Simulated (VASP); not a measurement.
These are PBEsol GGA, VASP's PBE PAW potentials (set 64) (plane waves; VASP) values and carry that method's errors. For the alloy's cell: Run with 400 eV cut-off, 4×4×8 Γ-centred mesh, tetrahedra with Blöchl corrections, potentials Zn Se S.

| end member | E (eV/atom) | V (Å³/atom) | gap (eV) |
|---|---|---|---|
| ZnS (zinc blende) | -3.7936 | 19.20 | 2.09 |
| ZnSe (zinc blende) | -3.3859 | 22.36 | 1.24 |

An ordered cell with a fraction 0.25 of the second end member relaxes to

```cif
data_S6Se2Zn8
_chemical_formula_sum 'Zn8 Se2 S6'
_space_group_name_H-M_alt 'Amm2'
_space_group_IT_number 38
_space_group_name_Hall 'A 2 -2'
_cell_length_a 3.83748
_cell_length_b 7.67535
_cell_length_c 10.84218
_cell_angle_alpha 90.000
_cell_angle_beta 90.000
_cell_angle_gamma 90.000
loop_
_atom_site_label
_atom_site_type_symbol
_atom_site_symmetry_multiplicity
_atom_site_Wyckoff_symbol
_atom_site_fract_x
_atom_site_fract_y
_atom_site_fract_z
_atom_site_occupancy
Zn1 Zn 2 a 0.00000 0.00000 0.00740 1
Zn2 Zn 4 e 0.50000 0.24239 0.24653 1
Zn3 Zn 2 a 0.00000 0.00000 0.49957 1
Se1 Se 2 b 0.50000 0.50000 0.37437 1
S1 S 4 d 0.00000 0.25100 0.12508 1
S2 S 2 b 0.50000 0.50000 0.87544 1
```
(The calculation used a cell of 8 atoms; values per cell refer to that cell.)

Work out the deviation from a linear volume from the relaxed cell above, and estimate the mixing energy and the gap.

Its energy is -3.6824 eV/atom, so the mixing energy is 9 meV/atom. The volume of 19.96 Å³/atom lies -0.2 % from the linear mean. The gap is 1.69 eV against a linear mean of 1.88 eV, a bowing parameter of 1.0 eV for this ordering.
